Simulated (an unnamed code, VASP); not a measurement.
**ZnGaNO (GaN/ZnO(10-10) interface) in two plane-wave programs**

Wanted: the spread between two codes on one cell, functional and k mesh. Of the first pair: The structure shown is the start of the unnamed-code relaxation below; VASP solves that cell, so the two are compared at the walk's first step.

Calculated with the unnamed code; plane waves, with VASP 6.6.1 beside it; PBE.

## Step 1: Set-up

The cell holds 40 atoms: 10 Ga, 10 N, 10 Zn and 10 O. Cell: a = 3.250 Å, b = 5.207 Å, c = 28.302 Å, α = 90.0°, β = 90.0°, γ = 90.0°. The structure's axis is c.

Coordinates:

```
Ga N Zn O
1.0
     3.25000    0.00000    0.00000
     0.00000    5.20700    0.00000
     0.00000    0.00000   28.30205
Ga N Zn O
10 10 10 10
Direct
  0.00000 0.99927 0.00000
  0.50000 0.49927 0.03267
  0.50000 0.99927 0.09831
  0.00000 0.49927 0.13098
  0.00000 0.99927 0.19663
  0.50000 0.49927 0.22929
  0.50000 0.99927 0.29494
  0.00000 0.49927 0.32760
  0.00000 0.99927 0.39325
  0.50000 0.49927 0.42592
  0.00000 0.37773 0.00017
  0.50000 0.87773 0.03250
  0.50000 0.37773 0.09848
  0.00000 0.87773 0.13081
  0.00000 0.37773 0.19680
  0.50000 0.87773 0.22912
  0.50000 0.37773 0.29511
  0.00000 0.87773 0.32743
  0.00000 0.37773 0.39342
  0.50000 0.87773 0.42575
  0.50000 0.99907 0.49269
  0.00000 0.49907 0.52708
  0.00000 0.99907 0.59437
  0.50000 0.49907 0.62877
  0.50000 0.99907 0.69606
  0.00000 0.49907 0.73045
  0.00000 0.99907 0.79774
  0.50000 0.49907 0.83213
  0.50000 0.99907 0.89943
  0.00000 0.49907 0.93382
  0.50000 0.38293 0.49245
  0.00000 0.88293 0.52732
  0.00000 0.38293 0.59414
  0.50000 0.88293 0.62900
  0.50000 0.38293 0.69582
  0.00000 0.88293 0.73069
  0.00000 0.38293 0.79750
  0.50000 0.88293 0.83237
  0.50000 0.38293 0.89919
  0.00000 0.88293 0.93406
```

## Step 2: unnamed code: relaxation, PBE

The unnamed code runs on its default PAW (the set named soft_2) files.

The two programs are compared at the cell with which this relaxation starts, whose forces are those of its first step.

Input file input.yaml:

```yaml
crystal:
  lattice:
    - [3.25, 0.0, 0.0]
    - [0.0, 5.207, 0.0]
    - [0.0, 0.0, 28.3020457947]
  atoms:
    - { symbol: Ga, position: [0.0, 0.999272422, 0.0] }
    - { symbol: "N", position: [0.0, 0.377727578, 0.0001696843] }
    - { symbol: Ga, position: [0.5, 0.499272422, 0.032666106] }
    - { symbol: "N", position: [0.5, 0.877727578, 0.0324964217] }
    - { symbol: Ga, position: [0.5, 0.999272422, 0.0983126846] }
    - { symbol: "N", position: [0.5, 0.377727578, 0.0984823688] }
    - { symbol: Ga, position: [0.0, 0.499272422, 0.1309787906] }
    - { symbol: "N", position: [0.0, 0.877727578, 0.1308091063] }
    - { symbol: Ga, position: [0.0, 0.999272422, 0.1966253691] }
    - { symbol: "N", position: [0.0, 0.377727578, 0.1967950534] }
    - { symbol: Ga, position: [0.5, 0.499272422, 0.2292914751] }
    - { symbol: "N", position: [0.5, 0.877727578, 0.2291217909] }
    - { symbol: Ga, position: [0.5, 0.999272422, 0.2949380537] }
    - { symbol: "N", position: [0.5, 0.377727578, 0.295107738] }
    - { symbol: Ga, position: [0.0, 0.499272422, 0.3276041597] }
    - { symbol: "N", position: [0.0, 0.877727578, 0.3274344754] }
    - { symbol: Ga, position: [0.0, 0.999272422, 0.3932507383] }
    - { symbol: "N", position: [0.0, 0.377727578, 0.3934204226] }
    - { symbol: Ga, position: [0.5, 0.499272422, 0.4259168443] }
    - { symbol: "N", position: [0.5, 0.877727578, 0.42574716] }
    - { symbol: Zn, position: [0.5, 0.999067067, 0.492689164] }
    - { symbol: O, position: [0.5, 0.382932933, 0.4924510983] }
    - { symbol: Zn, position: [0.0, 0.499067067, 0.5270814457] }
    - { symbol: O, position: [0.0, 0.882932933, 0.5273195113] }
    - { symbol: Zn, position: [0.0, 0.999067067, 0.5943736811] }
    - { symbol: O, position: [0.0, 0.382932933, 0.5941356155] }
    - { symbol: Zn, position: [0.5, 0.499067067, 0.6287659628] }
    - { symbol: O, position: [0.5, 0.882932933, 0.6290040284] }
    - { symbol: Zn, position: [0.5, 0.999067067, 0.6960581982] }
    - { symbol: O, position: [0.5, 0.382932933, 0.6958201326] }
    - { symbol: Zn, position: [0.0, 0.499067067, 0.7304504799] }
    - { symbol: O, position: [0.0, 0.882932933, 0.7306885455] }
    - { symbol: Zn, position: [0.0, 0.999067067, 0.7977427153] }
    - { symbol: O, position: [0.0, 0.382932933, 0.7975046497] }
    - { symbol: Zn, position: [0.5, 0.499067067, 0.832134997] }
    - { symbol: O, position: [0.5, 0.882932933, 0.8323730626] }
    - { symbol: Zn, position: [0.5, 0.999067067, 0.8994272324] }
    - { symbol: O, position: [0.5, 0.382932933, 0.8991891668] }
    - { symbol: Zn, position: [0.0, 0.499067067, 0.9338195141] }
    - { symbol: O, position: [0.0, 0.882932933, 0.9340575797] }
hamiltonian:
  xc: pbe
kpoints:
  mp_grid: { grid: [10, 6, 1] }
scf:
  occupations: { method: fermi_dirac, width: 0.01 }
  convergence: { dr2_threshold: 1.0e-09 }
output:
  eigenvalues: true
  write_potential: true
  write_density: true
  volumetric_format: npy
relax:
  cell: { fix: [a, b, alpha, beta, gamma] }
  f_tol: 0.01
  max_steps: 40
checkpoint:
  write: other_net.run
  compress: false
  write_wavefunctions: false
```

Run with:

```sh
dft run input.yaml --threads 8 --pin off --max-ram 24576MiB --backend cpu --events-out ev --progress --plain --runs-dir out
```

Numbers of over 12 decimals in the logs are rounded to 6 here.

The log of the run:

```text
Engine: dft, aarch64-unknown-linux-gnu
Pseudopotentials: kind: paw
Pseudopotential: Ga, paw, valence charge 13, recommended cutoff 420 eV (normal), Ga.paw
Pseudopotential: N, paw, valence charge 5, recommended cutoff 420 eV (normal), N.paw
Pseudopotential: Zn, paw, valence charge 12, recommended cutoff 420 eV (normal), Zn.paw
Pseudopotential: O, paw, valence charge 6, recommended cutoff 420 eV (normal), O.paw
Functional definition: PBE
  parameter kappa = 0.804
  parameter beta = 0.066725
  exchange = pbe_x(kappa = kappa, mu = beta*pi^2/3)
  correlation = pbe_c(beta = beta)
Crystal: 40 atoms, lattice volume = 478.948 Å³
Basis set: ecut = 420 eV, 9413 PW (Γ), exchange–correlation on 48×72×384 points (8 copies of the dense FFT grid, shifted against one another)
Bands: 220, of which v1, the nominal top of the filled ones, is band 180 counted from 1 (179 counted from 0)
Symmetry: 2 space group operations
Space group: Pm (ITA 6), of the structure as read, at distance tolerance 7.8e-5 Å
k-points: 24 of 60 (time reversal used)
Non-local potential: Ga, projectors of the file, l = 0: 2, l = 1: 2, l = 2: 3, l = 3: 1
Non-local potential: N, projectors of the file, l = 0: 2, l = 1: 2, l = 2: 1
Non-local potential: Zn, projectors of the file, l = 0: 2, l = 1: 2, l = 2: 3, l = 3: 1
Non-local potential: O, projectors of the file, l = 0: 2, l = 1: 2, l = 2: 1
PAW form: soft (Blöchl's): semilocal exchange-correlation on the pseudo side does not see the compensation charge
PAW one-centre angular grid: Ga, 590 points (default); XC on 64 Gauss nodes
PAW one-centre angular grid: N, 110 points (default); XC on 64 Gauss nodes
PAW one-centre angular grid: Zn, 590 points (default); XC on 64 Gauss nodes
PAW one-centre angular grid: O, 110 points (default); XC on 64 Gauss nodes
Initial density: superposition of atomic densities (neutral atoms: chi_scale 0, normalization atom), corrected by the library's trained network
Initial wavefunctions: pseudopotential atomic-orbital guess
Functional: x = pbe(κ = 0.804, μ = 0.219515), c = pbe(β = 0.066725)
SCF iter   1: F=—  HF=-80547.396171 eV  |F-HF|=—  |Δ(HF+E_count)|=         —  Δρ=1.13e-3  dr2=1.73e-2  ethr=1.77e-3  ⟨swp⟩=5.9  Hψ=18915  notcnv=0  defer=63
preconditioner: auto → Resta (q_TF=auto, 2.602 Å⁻¹)  ε∞=6.0  [insulator: Δε(μ)=0.876 eV  Ē_g=14.424 eV  σ=0.010 eV  W_gap=1.00  n_scr=156 (ndim 8)  ℏωp=32.2 eV  f_vac=0.026  D(μ)=0.00/eV (n_scr^D=0)  ε∞_Penn≈6.0]
SCF iter   2: F=—  HF=-80547.404135 eV  |F-HF|=—  |Δ(HF+E_count)|=   7.96e-3  Δρ=7.24e-4  dr2=6.43e-3  ethr=4.81e-6  ⟨swp⟩=2.1  Hψ=10629  notcnv=0  defer=823
SCF iter   3: F=—  HF=-80547.404715 eV  |F-HF|=—  |Δ(HF+E_count)|=   5.80e-4  Δρ=6.43e-4  dr2=1.46e-3  ethr=1.79e-6  ⟨swp⟩=2.1  Hψ=8490  notcnv=0  defer=823
SCF iter   4: F=—  HF=-80547.403997 eV  |F-HF|=—  |Δ(HF+E_count)|=   7.17e-4  Δρ=1.72e-4  dr2=1.44e-4  ethr=4.05e-7  ⟨swp⟩=2.0  Hψ=8628  notcnv=0  defer=823
SCF iter   5: F=—  HF=-80547.404012 eV  |F-HF|=—  |Δ(HF+E_count)|=   1.54e-5  Δρ=1.15e-4  dr2=5.24e-5  ethr=4.00e-8  ⟨swp⟩=2.0  Hψ=8777  notcnv=0  defer=823
SCF iter   6: F=—  HF=-80547.403959 eV  |F-HF|=—  |Δ(HF+E_count)|=   5.31e-5  Δρ=3.52e-5  dr2=5.86e-6  ethr=1.46e-8  ⟨swp⟩=2.0  Hψ=8770  notcnv=0  defer=823
SCF iter   7: F=—  HF=-80547.404293 eV  |F-HF|=—  |Δ(HF+E_count)|=   3.34e-4  Δρ=1.64e-5  dr2=1.20e-6  ethr=1.63e-9  ⟨swp⟩=2.0  Hψ=9126  notcnv=0  defer=823
SCF iter   8: F=—  HF=-80547.404293 eV  |F-HF|=—  |Δ(HF+E_count)|=   2.41e-8  Δρ=5.42e-6  dr2=1.21e-7  ethr=3.33e-10  ⟨swp⟩=2.0  Hψ=8530  notcnv=0  defer=823
SCF iter   9: F=—  HF=-80547.404293 eV  |F-HF|=—  |Δ(HF+E_count)|=   1.14e-7  Δρ=2.46e-6  dr2=2.52e-8  ethr=3.37e-11  ⟨swp⟩=2.0  Hψ=8777  notcnv=0  defer=823
SCF iter  10: F=—  HF=-80547.404293 eV  |F-HF|=—  |Δ(HF+E_count)|=  7.42e-10  Δρ=7.53e-7  dr2=2.57e-9  ethr=7.01e-12  ⟨swp⟩=2.0  Hψ=8777  notcnv=0  defer=823
SCF iter  11: F=-80547.404293 eV  HF=-80547.404293 eV  |F-HF|=5.09e-10  |Δ(HF+E_count)|=   1.92e-9  Δρ=4.45e-7  dr2=7.18e-10  ethr=1.00e-12  ⟨swp⟩=12.8  Hψ=36467  notcnv=0
SCF 1 converged in 11 iterations: F = -80547.404293 eV  dr2 = 7.18e-10
  greatest PAW one-centre occupation: 0.996 electrons in one spin orbital (limit 2), on the Ga atom at site 18 (counted from 0), in its partial waves of l = 2
relax step   1: F+E_penalty+E_count = -80547.40429338 eV  Δ(F+E_penalty+E_count) = +0.000e0 eV  max|allowed force component| = 5.540e-1 eV/Å  Δτ_max = 0.0000 Å  P = +0.648 GPa  Ω = 478.948 Å³  fix = [a, b, alpha, beta, gamma]  reactions: a -0.175, b +2.297 GPa; alpha +0.004 GPa/rad  (11 SCF iters, accepted)
Crystal: 40 atoms, lattice volume = 478.651 Å³
Basis set: ecut = 420 eV, 9409 PW (Γ), exchange–correlation on 48×72×384 points (8 copies of the dense FFT grid, shifted against one another)
Initial density: handed on by an earlier stage of this run
Initial wavefunctions: those handed on with the density
[...]
k-point 2: bands = [... 176 lower, 7.7599, 7.7659, 7.9070, 7.9074, 10.4444, 10.9381, 11.4548, 12.0760, ... 36 higher]
  k-point 23: bands = [... 176 lower, 6.7390, 6.7390, 7.0724, 7.0724, 12.7025, 12.7025, 12.8574, 12.8574, ... 36 higher]
--- Relaxed structure (6 steps of the walk, 6 accepted, 1 SCFs on fresh bases) ---
  F+E_penalty+E_count = -80547.53650272 eV   max|allowed force component| = 9.600e-4 eV/Å   (the final SCF, on the basis selected at the relaxed cell)
  cell:  # Å, volume = 479.0588 Å³
    - [3.25, 0.0, 0.0]
    - [0.0, 5.207, 0]
    - [0.0, 0, 28.308568]
  atoms:
    - { symbol: Ga, position: [0.0, 0.999182, 0.00153149] }
    - { symbol: N, position: [0.0, 0.370398, 0.00166433] }
    - { symbol: Ga, position: [0.500000, 0.491106, 0.032873] }
    - { symbol: N, position: [0.500000, 0.869735, 0.032104] }
    - { symbol: Ga, position: [0.500000, 0.992641, 0.098457] }
    - { symbol: N, position: [0.500000, 0.370566, 0.099113] }
    - { symbol: Ga, position: [0.0, 0.491496, 0.131311] }
    - { symbol: N, position: [0.0, 0.870232, 0.130712] }
    - { symbol: Ga, position: [0.0, 0.991988, 0.196639] }
    - { symbol: N, position: [0.0, 0.370359, 0.197204] }
    - { symbol: Ga, position: [0.500000, 0.491988, 0.229573] }
    - { symbol: N, position: [0.500000, 0.870360, 0.229009] }
    - { symbol: Ga, position: [0.500000, 0.991497, 0.294902] }
    - { symbol: N, position: [0.500000, 0.370233, 0.295500] }
    - { symbol: Ga, position: [0.0, 0.492643, 0.327756] }
    - { symbol: N, position: [0.0, 0.870567, 0.327100] }
    - { symbol: Ga, position: [0.0, 0.991108, 0.393339] }
    - { symbol: N, position: [0.0, 0.369737, 0.394109] }
    - { symbol: Ga, position: [0.500000, 0.499185, 0.424681] }
    - { symbol: N, position: [0.500000, 0.870401, 0.424548] }
    - { symbol: Zn, position: [0.500000, 0.993886, 0.490779] }
    - { symbol: O, position: [0.500000, 0.388883, 0.490486] }
    - { symbol: Zn, position: [0.0, 0.507477, 0.526590] }
    - { symbol: O, position: [0.0, 0.890829, 0.527933] }
    - { symbol: Zn, position: [0.0, 1.006671, 0.594458] }
    - { symbol: O, position: [0.0, 0.391323, 0.593272] }
    - { symbol: Zn, position: [0.500000, 0.507790, 0.628259] }
    - { symbol: O, position: [0.500000, 0.891393, 0.629288] }
    - { symbol: Zn, position: [0.500000, 1.007527, 0.696225] }
    - { symbol: O, position: [0.500000, 0.391518, 0.695255] }
    - { symbol: Zn, position: [0.0, 0.507526, 0.729987] }
    - { symbol: O, position: [0.0, 0.891518, 0.730958] }
    - { symbol: Zn, position: [0.0, 1.007790, 0.797954] }
    - { symbol: O, position: [0.0, 0.391391, 0.796925] }
    - { symbol: Zn, position: [0.500000, 0.506670, 0.831755] }
    - { symbol: O, position: [0.500000, 0.891321, 0.832941] }
    - { symbol: Zn, position: [0.500000, 1.007475, 0.899623] }
    - { symbol: O, position: [0.500000, 0.390827, 0.898280] }
    - { symbol: Zn, position: [0.0, 0.493883, 0.935433] }
    - { symbol: O, position: [0.0, 0.888880, 0.935727] }
```

Elapsed: 7.5 min, on 8 threads of Arm Neoverse V2, shared host; peak memory 5 GiB.

Reading the cycles: dr2 is the Hartree energy of the density residual (eV), the measure of convergence; HF is the Harris–Foulkes estimate of the energy, which meets the free energy F at convergence.

## Step 3: VASP: single point, PBE, start cell, pair 1

The same cell, functional, mesh and smearing now go to VASP, with its own data sets.

Lines of VASP's logs that name or quote its potential files are left out.

Input file INCAR:

```
SYSTEM = ZnGaNO
PREC = Accurate
ENCUT = 520
EDIFF = 1E-06
NELM = 120
ISMEAR = -1
SIGMA = 0.01
LREAL = Auto
ALGO = Normal
GGA = PE
NBANDS = 208
LORBIT = 11
LWAVE = .FALSE.
LCHARG = .FALSE.
ISIF = 2
LASPH = .TRUE.
GGA_COMPAT = .FALSE.
EFERMI = MIDGAP
KPAR = 4
```

Input file POSCAR:

```
ZnGaNO
1.0
    3.2500000000      0.0000000000      0.0000000000
    0.0000000000      5.2070000000      0.0000000000
    0.0000000000      0.0000000000     28.3020460000
Ga N Zn O
10 10 10 10
Direct
    0.0000000000      0.9992725178      0.0000000000
    0.5000000000      0.4992725178      0.0326661189
    0.5000000000      0.9992725178      0.0983126803
    0.0000000000      0.4992725178      0.1309787992
    0.0000000000      0.9992725178      0.1966253606
    0.5000000000      0.4992725178      0.2292914795
    0.5000000000      0.9992725178      0.2949380409
    0.0000000000      0.4992725178      0.3276041598
    0.0000000000      0.9992725178      0.3932507212
    0.5000000000      0.4992725178      0.4259168401
    0.0000000000      0.3777274822      0.0001696697
    0.5000000000      0.8777274822      0.0324964139
    0.5000000000      0.3777274822      0.0984823853
    0.0000000000      0.8777274822      0.1308090942
    0.0000000000      0.3777274822      0.1967950656
    0.5000000000      0.8777274822      0.2291217744
    0.5000000000      0.3777274822      0.2951077459
    0.0000000000      0.8777274822      0.3274344901
    0.0000000000      0.3777274822      0.3934204262
    0.5000000000      0.8777274822      0.4257471704
    0.5000000000      0.9990670252      0.4926891505
    0.0000000000      0.4990670252      0.5270814343
    0.0000000000      0.9990670252      0.5943736718
    0.5000000000      0.4990670252      0.6287659556
    0.5000000000      0.9990670252      0.6960581931
    0.0000000000      0.4990670252      0.7304504770
    0.0000000000      0.9990670252      0.7977427144
    0.5000000000      0.4990670252      0.8321349983
    0.5000000000      0.9990670252      0.8994272358
    0.0000000000      0.4990670252      0.9338195196
    0.5000000000      0.3829329748      0.4924511111
    0.0000000000      0.8829329748      0.5273195090
    0.0000000000      0.3829329748      0.5941355971
    0.5000000000      0.8829329748      0.6290040303
    0.5000000000      0.3829329748      0.6958201184
    0.0000000000      0.8829329748      0.7306885516
    0.0000000000      0.3829329748      0.7975046398
    0.5000000000      0.8829329748      0.8323730730
    0.5000000000      0.3829329748      0.8991891611
    0.0000000000      0.8829329748      0.9340575589
```

Input file KPOINTS:

```
Automatic mesh
0
Gamma
10 6 1
0 0 0
```

PAW data sets: Ga_d, N, Zn and O (PBE family, release 64).

Run with:

```sh
mpirun -np 4 vasp_std
```

The log of the run:

```text
[banner, memory and clock lines left out]
running    4 mpi-ranks, on    1 nodes
[...]
LDA part: xc-table for (Slater+PW92), standard interpolation
 POSCAR, INCAR and KPOINTS ok, starting setup
[...]
entering main loop
       N       E                     dE             d eps       ncg     rms          rms(c)
DAV:   1     0.611432161810E+04    0.61143E+04   -0.14167E+05 10296   0.293E+03
DAV:   2     0.144439093830E+04   -0.46699E+04   -0.44132E+04  9984   0.878E+02
DAV:   3     0.833966197992E+00   -0.14436E+04   -0.13663E+04 11568   0.331E+02
DAV:   4    -0.221256640444E+03   -0.22209E+03   -0.21650E+03 11152   0.134E+02
[...]
DAV:  17    -0.210681244514E+03   -0.56232E-05   -0.48772E-05 14512   0.567E-02    0.132E-02
DAV:  18    -0.210681250696E+03   -0.61821E-05   -0.35383E-05 11016   0.344E-02    0.780E-03
DAV:  19    -0.210681250667E+03    0.28609E-07   -0.82531E-06 11360   0.170E-02
   1 F= -.21068125E+03 E0= -.21068125E+03  d E =-.850156E-18
```

OUTCAR, selected parts (step 3):

```text
  Total        0.9145247      8.4195509      1.0614122      0.0000000     -0.0147362      0.0000000
  in kB        3.0592661     28.1650636      3.5506338      0.0000000     -0.0492954      0.0000000
  external PRESSURE =      11.5916545 kB  Pullay stress =       0.0000000 kB

 POSITION                                       TOTAL-FORCE (eV/Angst)
 -----------------------------------------------------------------------------------
      0.00000      5.20321      0.00000         0.000000      0.568855      0.364646
      1.62500      2.59971      0.92452         0.000000     -0.336160     -0.351634
      1.62500      5.20321      2.78245         0.000000      0.142377      0.075877
      0.00000      2.59971      3.70697         0.000000     -0.060443     -0.044233
      0.00000      5.20321      5.56490         0.000000      0.015405      0.021502
      1.62500      2.59971      6.48942         0.000000      0.014157     -0.027959
      1.62500      5.20321      8.34735         0.000000     -0.065380      0.045401
      0.00000      2.59971      9.27187         0.000000      0.149016     -0.084698
      0.00000      5.20321     11.12980         0.000000     -0.345025      0.377277
      1.62500      2.59971     12.05432         0.000000      0.554690     -0.243148
      0.00000      1.96683      0.00480         0.000000     -0.305473      0.327937
      1.62500      4.57033      0.91972         0.000000     -0.111996     -0.455495
      1.62500      1.96683      2.78725         0.000000      0.007648      0.167081
      0.00000      4.57033      3.70217         0.000000     -0.006696     -0.075961
[...]
-----------------------------------------------------------------------------------
    total drift:                                0.000000     -0.022107      0.005373

  FREE ENERGIE OF THE ION-ELECTRON SYSTEM (eV)
  ---------------------------------------------------
  free  energy   TOTEN  =      -210.6812506673 eV

  energy  without entropy=     -210.6812506673  energy(sigma->0) =     -210.68125067

[... 3 further parts left out ...]
[key lines of the parts left out:]
E-fermi :   3.5549
```

The run ends at a pressure of 1.16 GPa, with forces up to 0.68 eV/Å.

## Step 4: Differences

Known differences besides the potentials themselves: the cutoff is 420 eV in the unnamed code and 520 eV in VASP (PREC = Accurate, projectors in real space). Total energies have different zeros and are not compared.

Forces on 8 of the 40 atoms, those with the largest forces and the largest differences (eV/Å; atoms numbered as in POSCAR):

```csv
atom,"unnamed code x, y, z","VASP x, y, z"
Ga1,"0.000, 0.554, 0.323","0.000, 0.569, 0.365"
Ga9,"0.000, -0.342, 0.376","0.000, -0.345, 0.377"
Ga10,"0.000, 0.538, -0.204","0.000, 0.555, -0.243"
N11,"0.000, -0.296, 0.292","0.000, -0.305, 0.328"
N19,"0.000, -0.112, 0.472","0.000, -0.118, 0.474"
Zn21,"0.000, -0.442, -0.382","0.000, -0.451, -0.404"
Zn30,"0.000, -0.425, 0.268","0.000, -0.433, 0.284"
O31,"0.000, 0.323, -0.451","0.000, 0.328, -0.462"
```

The forces differ by 8.1 meV/Å r.m.s., which is 4.4 % of the r.m.s. force of 0.183 eV/Å (both taken over all components).

## Step 5: unnamed code: relaxation, PBE

This run makes the geometry at which the two programs are then compared.

The structure compared here is the end of the unnamed-code relaxation.

This is the run of step 2 again, met here at its other cell.

(Part 1 of 2 ends here.)

[Lines on the potential files, build, host, timing and source positions are cut from VASP's logs without a mark.]

[Logs are printed without paths, hosts, clocks, repeated set-up lines and the standing remarks that a program may print on its own settings, such as how far it seeks lower states.]

[Hosts, paths, dates, database ids (printed as entryN), source tags and the programs' standing remarks are cut or masked in the printed files.]

[VASP runs that did not converge can be left out without a line of their own.]
